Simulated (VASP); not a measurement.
# B2W (Fm-3m) in VASP: notebook

Runs on B2W. Level: PBEsol. Tasks: single point, relaxation of cell and atoms.

Program: VASP 6.6.1. These are calculated values, not measurements. Logs are shortened: lines on timing, memory, paths and dates and some standing lists are left out, and cuts for length are marked.

### 1 The cell of the first run

It takes space group Fm-3m (No. 225, cubic). Conventional cell: a = 5.113 Å, b = 5.113 Å, c = 5.113 Å, α = 90.00°, β = 90.00°, γ = 90.00°. W (site symmetry m-3m) has 8 B at 2.21 Å within 2.9 Å. Within 2.9 Å of B (site symmetry -43m) lie 4 W at 2.21 Å and 6 B at 2.56 Å.

### 2 Single point, PBEsol

File INCAR:

```
SYSTEM = B2W
  ALGO = Normal
  EDIFF = 1E-6
  ENCUT = 500
  GGA = PS
  GGA_COMPAT = .FALSE.
  ISIF = 2
  ISMEAR = 1
  LASPH = .TRUE.
  LCHARG = .FALSE.
  LREAL = .FALSE.
  LWAVE = .FALSE.
  NBANDS = 17
  NELM = 120
  PREC = Accurate
  SIGMA = 0.05
```

File KPOINTS:

```
k-points
0
G
  16 16 16
  0 0 0
```

File POSCAR:

```
B2W
1.0
    0.0000000000      2.5566122258      2.5566122258
    2.5566122258      0.0000000000      2.5566122258
    2.5566122258      2.5566122258      0.0000000000
W B
1 2
Direct
    0.0000000000      0.0000000000      0.0000000000
    0.2500000000      0.2500000000      0.2500000000
    0.7500000000      0.7500000000      0.7500000000
```

Potentials or basis: VASP PAW PBE potentials, release 64 (W_sv, B).

Launch:

```sh
> cat potpaw_PBE.64/W_sv/POTCAR potpaw_PBE.64/B/POTCAR > POTCAR
> mpirun -np 1 vasp_std > vasp.out
```

OUTCAR:

```text
SYSTEM = B2W
   EDIFF = 1E-6
   ENCUT = 500
   GGA = PS
   ISIF = 2
   ISMEAR = 1
   LASPH = .TRUE.
   LREAL = .FALSE.
   NELM = 120
   PREC = Accurate

 ion  position               nearest neighbor table
   1  0.000  0.000  0.000-   3 2.21   3 2.21   3 2.21   2 2.21   2 2.21   2 2.21   3 2.21   2 2.21

   2  0.250  0.250  0.250-   1 2.21   1 2.21   1 2.21   1 2.21
   3  0.750  0.750  0.750-   1 2.21   1 2.21   1 2.21   1 2.21

  LATTYP: Found a face centered cubic cell.
 ALAT       =     5.1132244516

  Lattice vectors:

 A1 = (   0.0000000000,   2.5566122258,   2.5566122258)
 A2 = (   2.5566122258,   0.0000000000,   2.5566122258)
 A3 = (   2.5566122258,   2.5566122258,   0.0000000000)

Analysis of symmetry for initial positions (statically):
=====================================================================
 Subroutine PRICEL returns:
 Original cell was already a primitive cell.

 Routine SETGRP: Setting up the symmetry group for a
 face centered cubic supercell.

 Subroutine GETGRP returns: Found 48 space group operations
 (whereof 48 operations were pure point group operations)
 out of a pool of 48 trial point group operations.

The static configuration has the point symmetry O_h .

Analysis of symmetry for dynamics (positions and initial velocities):
=====================================================================
 Subroutine PRICEL returns:
 Original cell was already a primitive cell.

 Routine SETGRP: Setting up the symmetry group for a
 face centered cubic supercell.

 Subroutine GETGRP returns: Found 48 space group operations
 (whereof 48 operations were pure point group operations)
 out of a pool of 48 trial point group operations.

The dynamic configuration has the point symmetry O_h .

 Subroutine INISYM returns: Found 48 space group operations
 (whereof 48 operations are pure point group operations),
 and found     1 'primitive' translations

----------------------------------------------------------------------------------------

                                     Primitive cell

  volume of cell :      33.4214

  direct lattice vectors                    reciprocal lattice vectors
     0.000000000  2.556612226  2.556612226    -0.195571309  0.195571309  0.195571309
     2.556612226  0.000000000  2.556612226     0.195571309 -0.195571309  0.195571309
     2.556612226  2.556612226  0.000000000     0.195571309  0.195571309 -0.195571309

  length of vectors
     3.615595683  3.615595683  3.615595683     0.338739444  0.338739444  0.338739444

  position of ions in fractional coordinates (direct lattice)
     0.000000000  0.000000000  0.000000000
     0.250000000  0.250000000  0.250000000
     0.750000000  0.750000000  0.750000000

  ion indices of the primitive-cell ions
   primitive index   ion index
                 1           1
                 2           2
                 3           3

----------------------------------------------------------------------------------------

 KPOINTS: k-points

Automatic generation of k-mesh.
 Grid dimensions read from file:
 generate k-points for:   16   16   16

 Generating k-lattice:

  Cartesian coordinates                     Fractional coordinates (reciprocal lattice)
    -0.012223207  0.012223207  0.012223207     0.062500000  0.000000000  0.000000000
     0.012223207 -0.012223207  0.012223207     0.000000000  0.062500000  0.000000000
     0.012223207  0.012223207 -0.012223207     0.000000000  0.000000000  0.062500000

  Length of vectors
     0.021171215  0.021171215  0.021171215

  Shift w.r.t. Gamma in fractional coordinates (k-lattice)
     0.000000000  0.000000000  0.000000000

 Subroutine IBZKPT returns following result:
 ===========================================

 Found    145 irreducible k-points:

 Following reciprocal coordinates:
            Coordinates               Weight
  0.000000  0.000000  0.000000      1.000000
  0.062500  0.000000  0.000000      8.000000
  0.125000  0.000000  0.000000      8.000000
  0.187500  0.000000  0.000000      8.000000
  0.250000  0.000000  0.000000      8.000000
  0.312500  0.000000  0.000000      8.000000
[... 16 lines left out ...]
 -0.125000  0.062500  0.000000     24.000000
 -0.062500  0.062500  0.000000     12.000000
 [... further k-points ...]
   k-points           NKPTS =    145   k-points in BZ     NKDIM =    145   number of bands    NBANDS=     17
   number of dos      NEDOS =    301   number of ions     NIONS =      3
   total plane-waves  NPLWV =  21952
   dimension x,y,z NGX =    28 NGY =   28 NGZ =   28
   dimension x,y,z NGXF=    56 NGYF=   56 NGZF=   56
   ions per type =               1   2
   NGX,Y,Z   is equivalent  to a cutoff of  12.87, 12.87, 12.87 a.u.
   NGXF,Y,Z  is equivalent  to a cutoff of  25.75, 25.75, 25.75 a.u.
 SYSTEM =  B2W
   PREC   = accura    normal or accurate (medium, high low for compatibility)
   ISTART =      0    job   : 0-new  1-cont  2-samecut
   ICHARG =      2    charge: 1-file 2-atom 10-const
   ISPIN  =      1    spin polarized calculation?
   LNONCOLLINEAR =      F non collinear calculations
   LSORBIT =      F    spin-orbit coupling
   LASPH  =      T    aspherical Exc in radial PAW
   ENCUT  =  500.0 eV  36.75 Ry    6.06 a.u.   6.59  6.59  6.59*2*pi/ulx,y,z
   NELM   =    120;   NELMIN=  2; NELMDL= -5     # of ELM steps
   EDIFF  = 0.1E-05   stopping-criterion for ELM
   LREAL  =      F    real-space projection
   EDIFFG = 0.1E-04   stopping-criterion for IOM
   NSW    =      0    number of steps for IOM
   IBRION =     -1    ionic relax: 0-MD 1-quasi-New 2-CG
   NFREE  =      0    steps in history (QN), initial steepest desc. (CG)
   ISIF   =      2    stress and relaxation
   ISYM   =      2    0-nonsym 1-usesym 2-fastsym
   POTIM  = 0.5000    time-step for ionic-motion
   TEBEG  =    0.0;   TEEND  =   0.0 temperature during run
   PSTRESS=    0.0 pullay stress
   NELECT =      20.0000    total number of electrons
   NUPDOWN=      -1.0000    fix difference up-down
   EMIN   =  10.00;   EMAX   =-10.00  energy-range for DOS
   EFERMI =   0.00;   METHOD = LEGACY
   ISMEAR =     1;   SIGMA  =   0.05  broadening in eV -4-tet -1-fermi 0-gaus
   EFERMI_NEDOS =   21; number of points for ismear=-14 and -15
   IALGO  =     38    algorithm
   IMIX   =      4    mixing-type and parameters
     AMIX     =   0.40;   BMIX     =  1.00
     AMIX_MAG =   1.60;   BMIX_MAG =  1.00
  volume/ion in A,a.u.               =      11.14        75.18
  Fermi-wavevector in a.u.,A,eV,Ry     =   1.379569  2.607007 25.894738  1.903210
  Thomas-Fermi vector in A             =   2.504526
   LORBIT       =      0    0 simple, 1 ext, 2 COOP (PROOUT), +10 PAW based schemes
   GGA     = PS    functional components
   LHFCALC =     F    Hartree Fock is set to
   AEXX    =    0.0000 exact exchange contribution
   IVDW    =     0    specifies the selected vdW correction
   LEPSILON=     F    determine dielectric tensor
   LRPA    =     F    only Hartree local field effects (RPA)
 non-spin polarized calculation
 Methfessel and Paxton  Order N= 1 SIGMA  =   0.05
  energy-cutoff  :      500.00
  volume of cell :       33.42
 maximum number of plane-waves:       877
   NGX = 13   NGY = 13   NGZ = 13

 number of electron      20.0000001 magnetization

 Free energy of the ion-electron system (eV)
  ---------------------------------------------------
  ext. energy  EPLUGINS =         0.00000000
  ---------------------------------------------------
  free energy    TOTEN  =       -24.76544093 eV

  energy without entropy =      -24.76522102  energy(sigma->0) =      -24.76536762

 E-fermi :   7.7641     XC(G=0): -12.2760

 val. band max:        7.7599719804   @ k =   0.1875   0.1250   0.0000
 cond. band min:       7.7853708255   @ k =  -0.1875   0.1875   0.0625
 fundamental gap:      0.0253988451
 Fermi energy:         7.7641023628

 k-point     1 :       0.0000    0.0000    0.0000
  band No.  band energies     occupation
      1     -66.0180      2.00000
      2     -30.3096      2.00000
      3     -30.3096      2.00000
      4     -30.3096      2.00000
      5      -4.3928      2.00000
      6       2.4675      2.00000
[... 9 lines left out ...]
     16      17.9823      0.00000
     17      17.9823      0.00000

 k-point     2 :       0.0625    0.0000    0.0000
  band No.  band energies     occupation
      1     -66.0178      2.00000
      2     -30.3148      2.00000
      3     -30.3105      2.00000
      4     -30.3105      2.00000
      5      -4.3180      2.00000
      6       2.3636      2.00000
[... 9 lines left out ...]
     16      17.4239      0.00000
     17      17.4239      0.00000

 k-point     3 :       0.1250    0.0000    0.0000
  band No.  band energies     occupation
      1     -66.0174      2.00000
      2     -30.3297      2.00000
      3     -30.3130      2.00000
      4     -30.3130      2.00000
      5      -4.0977      2.00000
      6       2.0957      2.00000
[... 9 lines left out ...]
     16      16.8125      0.00000
     17      16.8125      0.00000

 k-point     4 :       0.1875    0.0000    0.0000
  band No.  band energies     occupation
      1     -66.0167      2.00000
      2     -30.3518      2.00000
      3     -30.3166      2.00000
      4     -30.3166      2.00000
      5      -3.7452      2.00000
      6       1.7503      2.00000
[... 9 lines left out ...]
     16      16.4792      0.00000
     17      16.4792      0.00000

 k-point     5 :       0.2500    0.0000    0.0000
  band No.  band energies     occupation
      1     -66.0159      2.00000
      2     -30.3777      2.00000
      3     -30.3210      2.00000
      4     -30.3210      2.00000
      5      -3.2855      2.00000
      6       1.3993      2.00000
[... 9 lines left out ...]
     16      16.5728      0.00000
     17      16.5728      0.00000

 k-point     6 :       0.3125    0.0000    0.0000
  band No.  band energies     occupation
      1     -66.0151      2.00000
      2     -30.4035      2.00000
      3     -30.3253      2.00000
      4     -30.3253      2.00000
      5      -2.7611      2.00000
      6       1.0867      2.00000
[... 9 lines left out ...]
     16      16.9510      0.00000
     17      16.9510      0.00000

 k-point     7 :       0.3750    0.0000    0.0000
  band No.  band energies     occupation
      1     -66.0144      2.00000
      2     -30.4252      2.00000
      3     -30.3290      2.00000
      4     -30.3290      2.00000
      5      -2.2417      2.00000
      6       0.8374      2.00000
[... 9 lines left out ...]
     16      17.3654      0.00000
     17      17.3654      0.00000

 k-point     8 :       0.4375    0.0000    0.0000
  band No.  band energies     occupation
      1     -66.0140      2.00000
      2     -30.4397      2.00000
      3     -30.3314      2.00000
      4     -30.3314      2.00000
      5      -1.8361      2.00000
      6       0.6697      2.00000
[... 9 lines left out ...]
     16      17.6594      0.00000
     17      17.6594      0.00000
[... 203 lines left out ...]
      1     -66.0142      2.00000
      2     -30.4298      2.00000
      3     -30.3349      2.00000
      4     -30.3295      2.00000
      5      -2.0185      2.00000
      6       0.7731      2.00000
[... 9 lines left out ...]
     16      17.1936      0.00000
     17      17.5630      0.00000

 k-point    20 :      -0.3125    0.0625    0.0000
  band No.  band energies     occupation
      1     -66.0148      2.00000
      2     -30.4108      2.00000
      3     -30.3321      2.00000
      4     -30.3256      2.00000
      5      -2.5175      2.00000
      6       0.9916      2.00000
[... 9 lines left out ...]
     16      16.6944      0.00000
     17      17.3573      0.00000

 k-point    21 :      -0.2500    0.0625    0.0000
  band No.  band energies     occupation
      1     -66.0155      2.00000
      2     -30.3867      2.00000
      3     -30.3279      2.00000
      4     -30.3211      2.00000
      5      -3.0512      2.00000
      6       1.2751      2.00000
[... 9 lines left out ...]
     16      16.1230      0.00000
     17      17.1739      0.00000

 k-point    22 :      -0.1875    0.0625    0.0000
  band No.  band energies     occupation
      1     -66.0163      2.00000
      2     -30.3613      2.00000
      3     -30.3232      2.00000
      4     -30.3167      2.00000
      5      -3.5382      2.00000
      6       1.6022      2.00000
[... 9 lines left out ...]
     16      15.7164      0.00000
     17      17.1964      0.00000

 k-point    23 :      -0.1250    0.0625    0.0000
  band No.  band energies     occupation
      1     -66.0170      2.00000
      2     -30.3385      2.00000
      3     -30.3183      2.00000
      4     -30.3132      2.00000
      5      -3.9291      2.00000
      6       1.9365      2.00000
[... 9 lines left out ...]
     16      15.7365      0.00000
     17      17.5575      0.00000

 k-point    24 :      -0.0625    0.0625    0.0000
  band No.  band energies     occupation
      1     -66.0176      2.00000
      2     -30.3222      2.00000
      3     -30.3139      2.00000
      4     -30.3110      2.00000
      5      -4.1945      2.00000
      6       2.2162      2.00000
[... 9 lines left out ...]
     16      16.2398      0.00000
     17      18.1341      0.00000

 [... further k-points ...]
[... 5 lines left out ...]
  --------------------------------------------------------------------------------------
  -------------------------------------------------------------------------------------
  Total        0.0961579      0.0961579      0.0961579     -0.0000000      0.0000000      0.0000000
  in kB        4.6096813      4.6096813      4.6096813     -0.0000000      0.0000000      0.0000000
  external PRESSURE =       4.6096813 kB  Pullay stress =       0.0000000 kB

 VOLUME and BASIS-vectors are now :
 -----------------------------------------------------------------------------
  energy-cutoff  :      500.00
  volume of cell :       33.42
      direct lattice vectors                 reciprocal lattice vectors
     0.000000000  2.556612226  2.556612226    -0.195571309  0.195571309  0.195571309
     2.556612226  0.000000000  2.556612226     0.195571309 -0.195571309  0.195571309
     2.556612226  2.556612226  0.000000000     0.195571309  0.195571309 -0.195571309

 POSITION                                       TOTAL-FORCE (eV/Angst)
 -----------------------------------------------------------------------------------
      0.00000      0.00000      0.00000        -0.000000      0.000000      0.000000
      1.27831      1.27831      1.27831         0.000000      0.000000      0.000000
      3.83492      3.83492      3.83492        -0.000000     -0.000000     -0.000000
 -----------------------------------------------------------------------------------
    total drift:                               -0.000000     -0.000000      0.000000

  FREE ENERGIE OF THE ION-ELECTRON SYSTEM (eV)
  ---------------------------------------------------
  free  energy   TOTEN  =       -24.7654409252 eV

  energy  without entropy=      -24.7652210244  energy(sigma->0) =      -24.76536762
```

Run time: 2.1 min. Hardware: 1 thread of Intel Xeon 8259CL, shared host; peak memory 0.21 GiB.

What came out:

```
Free energy            : -24.7654 eV
Pressure               : 0.5 GPa
Band gap on the k mesh : zero (bands 10 and 11 overlap by 1.58 eV)
```

Caveat: the PAW data sets were made with another functional, which shifts forces and pressure a little; spin-orbit coupling is left out, which moves the levels of the heavy elements.

[end of part 1 of 2]

The gap in the log of VASP goes by the Fermi energy; the results here count the filled bands.